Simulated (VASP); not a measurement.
NbC (rock salt) is relaxed at rising pressure, each step from the one before. Symmetry mostly holds the structure type, and other phases were not tried. The mesh follows the cell, and a change of mesh leaves a small step in the series.

Consider the following.

```cif
data_C4Nb4
_chemical_formula_sum 'Nb4 C4'
_space_group_name_H-M_alt 'Fm-3m'
_space_group_IT_number 225
_space_group_name_Hall '-F 4 2 3'
_cell_length_a 4.48261
_cell_length_b 4.48261
_cell_length_c 4.48261
_cell_angle_alpha 90.000
_cell_angle_beta 90.000
_cell_angle_gamma 90.000
loop_
_atom_site_label
_atom_site_type_symbol
_atom_site_symmetry_multiplicity
_atom_site_Wyckoff_symbol
_atom_site_fract_x
_atom_site_fract_y
_atom_site_fract_z
_atom_site_occupancy
Nb1 Nb 4 a 0.00000 0.00000 0.00000 1
C1 C 4 b 0.50000 0.50000 0.50000 1
```
(The calculation used a cell of 2 atoms; values per cell refer to that cell.)

The numbers are results of PBE GGA, VASP's PBE PAW potentials (set 64) (plane waves; VASP), not measurements. Settings: 620 eV cut-off, 14×14×14 Γ-centred mesh, first-order Methfessel-Paxton smearing of 0.10 eV, potentials Nb_sv C.

| P (GPa) | V (Å³/atom) | H − H(0) (eV/atom) | space group | gap on the mesh (eV) | k-mesh |
|---|---|---|---|---|---|
| 0 | 11.26 | 0.000 | Fm-3m | 0.00 | 14×14×14 |
| 5 | 11.08 | 0.349 | Fm-3m | 0.00 | 14×14×14 |
| 10 | ___ | ___ | Fm-3m | 0.00 | 14×14×14 |
| 20 | 10.61 | 1.364 | Fm-3m | 0.00 | 14×14×14 |
| 30 | ___ | ___ | Fm-3m | 0.00 | 14×14×14 |
| 45 | 10.01 | 2.974 | Fm-3m | 0.00 | 15×15×15 |

### Question
What belongs in the gaps?

### Answer

- 30, V (Å³/atom): 10.35
- 30, H − H(0) (eV/atom): 2.018
- 10, V (Å³/atom): 10.91
- 10, H − H(0) (eV/atom): 0.692

Pressures at which the relaxation failed are left out.

The compound is NbC in the rock salt structure. The electron count is odd and the run is not spin-polarised, which forces a metal.
